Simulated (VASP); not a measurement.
# PbCSeS4 (a cell with a defect) in VASP: single point with PBE

Aim: the single point of PbCSeS4 (a cell with a defect) with PBE.

All numbers are computed with VASP 6.6.1; they aren't measurements. Logs are shortened: lines on timing, memory, paths and dates and some standing lists are left out, and cuts for length are marked.

## (1) Starting point

The cell holds a defect, 7 atoms: a = 4.587 Å, b = 9.007 Å, c = 8.484 Å, α = 95.13°, β = 105.76°, γ = 75.25°.

The cell was built by a generator and needn't be a form met in nature.

## (2) Single point, PBE, collinear spin, twin_end start

The input, INCAR:

```
SYSTEM = PbCSeS4
  ALGO = Normal
  EDIFF = 1E-7
  ENCUT = 520
  GGA = PE
  ISIF = 2
  ISMEAR = -1
  ISPIN = 2
  LASPH = .TRUE.
  LCHARG = .FALSE.
  LORBIT = 11
  LREAL = .FALSE.
  LWAVE = .FALSE.
  MAGMOM = -0.02 0.48 0.66 0.69 0.19 1.34 -0.71
  NBANDS = 37
  NELECT = 49.0
  NELM = 150
  PREC = Accurate
  SIGMA = 0.1
```

The input, KPOINTS:

```
Automatic mesh
0
Gamma
  4 2 3
  0.5 0 0
```

The input, POSCAR:

```
PbCSeS4
1.0
   -0.0021670000     -0.0021900000      4.5867850000
    6.0926920000     -6.2248970000      2.2934230000
    5.7092790000      5.8393190000     -2.2991680000
Pb S C Se
1 4 1 1
Direct
    0.9783060000      0.9817620000      0.0064220000
    0.4213760000      0.0173820000      0.2612930000
    0.5536080000      0.2680660000      0.9862150000
    0.1333410000      0.9725990000      0.7099790000
    0.8610140000      0.7276590000      0.0084580000
    0.7508510000      0.4955350000      0.4912260000
    0.1030650000      0.4538200000      0.2664700000
```

Potentials or basis: VASP PAW PBE potentials, release 64 (Pb_d, S, C, Se).

On the command line:

```console
> cat potpaw_PBE.64/Pb_d/POTCAR potpaw_PBE.64/S/POTCAR potpaw_PBE.64/C/POTCAR potpaw_PBE.64/Se/POTCAR > POTCAR
> mpirun -np 1 vasp_std > vasp.out
```

OUTCAR:

```text
SYSTEM = PbCSeS4
   EDIFF = 1E-7
   ENCUT = 520
   GGA = PE
   ISIF = 2
   ISMEAR = -1
   ISPIN = 2
   LASPH = .TRUE.
   LORBIT = 11
   LREAL = .FALSE.
   NELECT = 49.0
   NELM = 150
   PREC = Accurate

 ion  position               nearest neighbor table
   1  0.978  0.982  0.006-   5 2.48   2 2.59   4 2.78   3 2.80
   2  0.421  0.017  0.261-   1 2.59
   3  0.554  0.268  0.986-   1 2.80
   4  0.133  0.973  0.710-   1 2.78
   5  0.861  0.728  0.008-   1 2.48
   6  0.751  0.496  0.491-
   7  0.103  0.454  0.266-

  LATTYP: Found a triclinic cell.
 ALAT       =    10.6845772741
 B/A-ratio  =     0.4292903610
 C/A-ratio  =     1.1051695313
 COS(alpha) =     0.0009431249
 COS(beta)  =     0.5167266435
 COS(gamma) =     0.6449893793

  Lattice vectors:

 A1 = (  -5.7114460000,  -5.8415090000,   6.8859530000)
 A2 = (  -0.0021670000,  -0.0021900000,   4.5867850000)
 A3 = ( -11.8019710000,   0.3855780000,   0.0057450000)

Analysis of symmetry for initial positions (statically):
=====================================================================
 Subroutine PRICEL returns:
 Original cell was already a primitive cell.

 Routine SETGRP: Setting up the symmetry group for a
 triclinic supercell.

 Subroutine GETGRP returns: Found  1 space group operations
 (whereof  1 operations were pure point group operations)
 out of a pool of  2 trial point group operations.

The static configuration has the point symmetry C_1 .

Analysis of symmetry for dynamics (positions and initial velocities):
=====================================================================
 Subroutine PRICEL returns:
 Original cell was already a primitive cell.

 Routine SETGRP: Setting up the symmetry group for a
 triclinic supercell.

 Subroutine GETGRP returns: Found  1 space group operations
 (whereof  1 operations were pure point group operations)
 out of a pool of  2 trial point group operations.

The dynamic configuration has the point symmetry C_1 .

Analysis of structural, dynamic, and magnetic symmetry:
=====================================================================
 Subroutine PRICEL returns:
 Original cell was already a primitive cell.

 Routine SETGRP: Setting up the symmetry group for a
 triclinic supercell.

 Subroutine GETGRP returns: Found  1 space group operations
 (whereof  1 operations were pure point group operations)
 out of a pool of  2 trial point group operations.

The overall configuration has the point symmetry C_1 .

 Subroutine INISYM returns: Found  1 space group operations
 (whereof  1 operations are pure point group operations),
 and found     1 'primitive' translations

----------------------------------------------------------------------------------------

                                     Primitive cell

  volume of cell :     326.1363

  direct lattice vectors                    reciprocal lattice vectors
    -0.002167000 -0.002190000  4.586785000     0.002821076  0.083099953  0.218058641
     6.092692000 -6.224897000  2.293423000     0.082108808 -0.080280086  0.000000461
     5.709279000  5.839319000 -2.299168000     0.087531620  0.085702926  0.000082273

  length of vectors
     4.586786035  9.007220855  8.484084310     0.233373374  0.114833569  0.122502174

  position of ions in fractional coordinates (direct lattice)
     0.978306000  0.981762000  0.006422000
     0.421376000  0.017382000  0.261293000
     0.553608000  0.268066000  0.986215000
     0.133341000  0.972599000  0.709979000
     0.861014000  0.727659000  0.008458000
     0.750851000  0.495535000  0.491226000
     0.103065000  0.453820000  0.266470000

  ion indices of the primitive-cell ions
   primitive index   ion index
                 1           1
                 2           2
                 3           3
                 4           4
                 5           5
                 6           6
                 7           7

----------------------------------------------------------------------------------------

 KPOINTS: Automatic mesh

Automatic generation of k-mesh.
 Grid dimensions read from file:
 generate k-points for:    4    2    3

 Generating k-lattice:

  Cartesian coordinates                     Fractional coordinates (reciprocal lattice)
     0.000705269  0.020774988  0.054514660     0.250000000  0.000000000  0.000000000
     0.041054404 -0.040140043  0.000000231    -0.000000000  0.500000000 -0.000000000
     0.029177207  0.028567642  0.000027424     0.000000000  0.000000000  0.333333333

  Length of vectors
     0.058343343  0.057416784  0.040834058

  Shift w.r.t. Gamma in fractional coordinates (k-lattice)
     0.500000000  0.000000000  0.000000000

 Subroutine IBZKPT returns following result:
 ===========================================

 Found     12 irreducible k-points:

 Following reciprocal coordinates:
            Coordinates               Weight
  0.125000  0.000000  0.000000      2.000000
  0.375000  0.000000 -0.000000      2.000000
  0.125000  0.500000  0.000000      2.000000
  0.375000  0.500000  0.000000      2.000000
  0.125000 -0.000000  0.333333      2.000000
  0.375000  0.000000  0.333333      2.000000
 -0.375000  0.000000  0.333333      2.000000
 -0.125000 -0.000000  0.333333      2.000000
  0.125000  0.500000  0.333333      2.000000
  0.375000  0.500000  0.333333      2.000000
 -0.375000  0.500000  0.333333      2.000000
 -0.125000  0.500000  0.333333      2.000000
   k-points           NKPTS =     12   k-points in BZ     NKDIM =     12   number of bands    NBANDS=     37
   number of dos      NEDOS =    301   number of ions     NIONS =      7
   total plane-waves  NPLWV = 161280
   dimension x,y,z NGX =    36 NGY =   70 NGZ =   64
   dimension x,y,z NGXF=    72 NGYF=  140 NGZF=  128
   ions per type =               1   4   1   1
   NGX,Y,Z   is equivalent  to a cutoff of  13.05, 12.92, 12.54 a.u.
   NGXF,Y,Z  is equivalent  to a cutoff of  26.10, 25.84, 25.08 a.u.
 SYSTEM =  PbCSeS4
   PREC   = accura    normal or accurate (medium, high low for compatibility)
   ISTART =      0    job   : 0-new  1-cont  2-samecut
   ICHARG =      2    charge: 1-file 2-atom 10-const
   ISPIN  =      2    spin polarized calculation?
   LNONCOLLINEAR =      F non collinear calculations
   LSORBIT =      F    spin-orbit coupling
   LASPH  =      T    aspherical Exc in radial PAW
   ENCUT  =  520.0 eV  38.22 Ry    6.18 a.u.   8.53 16.75 15.77*2*pi/ulx,y,z
   NELM   =    150;   NELMIN=  2; NELMDL= -5     # of ELM steps
   EDIFF  = 0.1E-06   stopping-criterion for ELM
   LREAL  =      F    real-space projection
   EDIFFG = 0.1E-05   stopping-criterion for IOM
   NSW    =      0    number of steps for IOM
   IBRION =     -1    ionic relax: 0-MD 1-quasi-New 2-CG
   NFREE  =      0    steps in history (QN), initial steepest desc. (CG)
   ISIF   =      2    stress and relaxation
   ISYM   =      2    0-nonsym 1-usesym 2-fastsym
   POTIM  = 0.5000    time-step for ionic-motion
   TEBEG  =    0.0;   TEEND  =   0.0 temperature during run
   PSTRESS=    0.0 pullay stress
   NELECT =      49.0000    total number of electrons
   NUPDOWN=      -1.0000    fix difference up-down
   EMIN   =  10.00;   EMAX   =-10.00  energy-range for DOS
   EFERMI =   0.00;   METHOD = LEGACY
   ISMEAR =    -1;   SIGMA  =   0.10  broadening in eV -4-tet -1-fermi 0-gaus
   EFERMI_NEDOS =   21; number of points for ismear=-14 and -15
   IALGO  =     38    algorithm
   IMIX   =      4    mixing-type and parameters
     AMIX     =   0.40;   BMIX     =  1.00
     AMIX_MAG =   1.60;   BMIX_MAG =  1.00
  volume/ion in A,a.u.               =      46.59       314.41
  Fermi-wavevector in a.u.,A,eV,Ry     =   0.870310  1.644647 10.305582  0.757439
  Thomas-Fermi vector in A             =   1.989257
   LORBIT       =     11    0 simple, 1 ext, 2 COOP (PROOUT), +10 PAW based schemes
   GGA     = PE    functional components
   LHFCALC =     F    Hartree Fock is set to
   AEXX    =    0.0000 exact exchange contribution
   IVDW    =     0    specifies the selected vdW correction
   LEPSILON=     F    determine dielectric tensor
   LRPA    =     F    only Hartree local field effects (RPA)
 spin polarized calculation
  energy-cutoff  :      520.00
  volume of cell :      326.14
 maximum number of plane-waves:      8801
 NGX is ok and might be reduce to    36
   NGX = 17   NGY = 33   NGZ = 31

 number of electron      49.0000001 magnetization       3.0235787

 Free energy of the ion-electron system (eV)
  ---------------------------------------------------
  ext. energy  EPLUGINS =         0.00000000
  ---------------------------------------------------
  free energy    TOTEN  =       -20.98098354 eV

  energy without entropy =      -20.74590054  energy(sigma->0) =      -20.86344204

 E-fermi :  -1.4596     XC(G=0):  -6.3183

 val. band max:       -1.4676294036   @ k =  -0.1250   0.5000   0.3333
 cond. band min:      -1.4583981415   @ k =   0.1250   0.0000   0.0000
 fundamental gap:      0.0092312621
 Fermi energy:        -1.4596101911

 spin component 1

 k-point     1 :       0.1250    0.0000    0.0000
  band No.  band energies     occupation
      1     -18.0252      1.00000
      2     -17.9484      1.00000
      3     -17.9003      1.00000
      4     -17.8766      1.00000
      5     -17.8297      1.00000
      6     -13.5628      1.00000
[... 28 lines left out ...]
     35       5.3316      0.00000
     36       5.4767      0.00000

 k-point     2 :       0.3750    0.0000   -0.0000
  band No.  band energies     occupation
      1     -18.0275      1.00000
      2     -17.9576      1.00000
      3     -17.9034      1.00000
      4     -17.8656      1.00000
      5     -17.8292      1.00000
      6     -13.2969      1.00000
[... 28 lines left out ...]
     35       5.5536      0.00000
     36       5.8324      0.00000
[... 349 lines left out ...]
     35       5.4346      0.00000
     36       5.7236      0.00000

 k-point    12 :      -0.1250    0.5000    0.3333
  band No.  band energies     occupation
      1     -18.0252      1.00000
      2     -17.9485      1.00000
      3     -17.9003      1.00000
      4     -17.8766      1.00000
      5     -17.8297      1.00000
      6     -13.4999      1.00000
[... 28 lines left out ...]
     35       4.8681      0.00000
     36       5.5059      0.00000
 Fermi energy:        -1.4596101911

 spin component 2

 k-point     1 :       0.1250    0.0000    0.0000
  band No.  band energies     occupation
      1     -18.0311      1.00000
      2     -17.9544      1.00000
      3     -17.9067      1.00000
      4     -17.8859      1.00000
      5     -17.8394      1.00000
      6     -13.6867      1.00000
[... 28 lines left out ...]
     35       5.5227      0.00000
     36       5.7578      0.00000

 k-point     2 :       0.3750    0.0000   -0.0000
  band No.  band energies     occupation
      1     -18.0333      1.00000
      2     -17.9628      1.00000
      3     -17.9095      1.00000
      4     -17.8747      1.00000
      5     -17.8389      1.00000
      6     -13.5962      1.00000
[... 28 lines left out ...]
     35       5.7470      0.00000
     36       6.0098      0.00000
[... 349 lines left out ...]
     35       5.6464      0.00000
     36       5.8839      0.00000

 k-point    12 :      -0.1250    0.5000    0.3333
  band No.  band energies     occupation
      1     -18.0310      1.00000
      2     -17.9544      1.00000
      3     -17.9067      1.00000
      4     -17.8859      1.00000
      5     -17.8394      1.00000
      6     -13.6603      1.00000
[... 28 lines left out ...]
     35       5.1221      0.00000
     36       5.6435      0.00000
 [bands above 36 left out]

------------------------ aborting loop because EDIFF is reached ----------------------------------------

  FORCE on cell =-STRESS in cart. coord.  units (eV):
  Direction    XX          YY          ZZ          XY          YZ          ZX
  --------------------------------------------------------------------------------------
  -------------------------------------------------------------------------------------
  Total       -3.3530999     -3.8298728     -4.6256951     -1.6498616      0.4826793      1.9572924
  in kB      -16.4724382    -18.8146328    -22.7241892     -8.1051102      2.3712103      9.6153943
  external PRESSURE =     -19.3370867 kB  Pullay stress =       0.0000000 kB

 VOLUME and BASIS-vectors are now :
 -----------------------------------------------------------------------------
  energy-cutoff  :      520.00
  volume of cell :      326.14
      direct lattice vectors                 reciprocal lattice vectors
    -0.002167000 -0.002190000  4.586785000     0.002821076  0.083099953  0.218058641
     6.092692000 -6.224897000  2.293423000     0.082108808 -0.080280086  0.000000461
     5.709279000  5.839319000 -2.299168000     0.087531620  0.085702926  0.000082273

 POSITION                                       TOTAL-FORCE (eV/Angst)
 -----------------------------------------------------------------------------------
      6.01612     -6.07601      6.72411         0.396869     -0.978983      0.502248
      1.59678      1.41665      1.37187        -0.294992     -0.670961     -0.100531
      7.26262      4.08893      0.88660        -0.647421      1.028132      0.248965
      9.97893     -1.90883      1.20983         0.938730      0.775637     -0.269976
      4.47983     -4.48210      5.59867        -0.074805      0.351571     -0.369823
      5.82206     -0.21787      3.45105        -1.490332     -1.065858      0.751346
      4.28611     -1.26921      0.90088         1.171952      0.560463     -0.762229
 -----------------------------------------------------------------------------------
    total drift:                                0.000378      0.000614     -0.000066

  FREE ENERGIE OF THE ION-ELECTRON SYSTEM (eV)
  ---------------------------------------------------
  free  energy   TOTEN  =       -20.9809835352 eV

  energy  without entropy=      -20.7459005434  energy(sigma->0) =      -20.86344204

 total charge

# of ion       s       p       d       tot
------------------------------------------
    1        1.253   0.757   9.872  11.882
    2        1.381   2.212   0.000   3.593
    3        1.387   2.168   0.000   3.555
    4        1.382   2.186   0.000   3.568
    5        1.383   2.223   0.000   3.606
    6        1.050   0.933   0.000   1.983
    7        1.518   2.031   0.007   3.555
--------------------------------------------------
tot          9.354  12.509   9.879  31.743

 magnetization (x)

# of ion       s       p       d       tot
------------------------------------------
    1       -0.007  -0.028   0.001  -0.033
    2        0.009   0.358   0.000   0.368
    3        0.011   0.458   0.000   0.469
    4        0.012   0.478   0.000   0.490
    5        0.000   0.150   0.000   0.150
    6        0.022   0.718   0.000   0.739
    7       -0.009  -0.574   0.002  -0.581
--------------------------------------------------
tot          0.039   1.561   0.003   1.603
```

It took 4.8 min on 1 thread of Intel Xeon 6975P-C (Granite Rapids), shared host; peak memory 0.67 GiB.

What came out:

```
Free energy                                           : -20.9810 eV
Largest force                                         : 1.980 eV/Å
Band gap on the k mesh                                : none (metal or under the smearing width)
Net moment                                            : 3.02 μB per cell
Site moments                                          : Pb -0.03; S +0.37, +0.47, +0.49, +0.15; C +0.74; Se -0.58 μB
Valence electrons inside the program's atomic spheres : Pb 11.88; S 3.59, 3.56, 3.57, 3.61; C 1.98; Se 3.56
```

Forces in eV/Å, atoms in the order of the input:
```
Pb   0.397 -0.979  0.502
S   -0.295 -0.671 -0.101
S   -0.647  1.028  0.249
S    0.939  0.776 -0.270
S   -0.075  0.352 -0.370
C   -1.490 -1.066  0.751
Se   1.172  0.560 -0.762
```

Caveat: the k mesh is coarse (spacing up to 0.37 Å⁻¹), so the values aren't converged; the cell carries a net charge on a neutralising background, which shifts energy and pressure; the cell is charged against a uniform background, so pressure and absolute levels hang on convention. Spin-orbit coupling is left out, which matters for the levels of Pb.
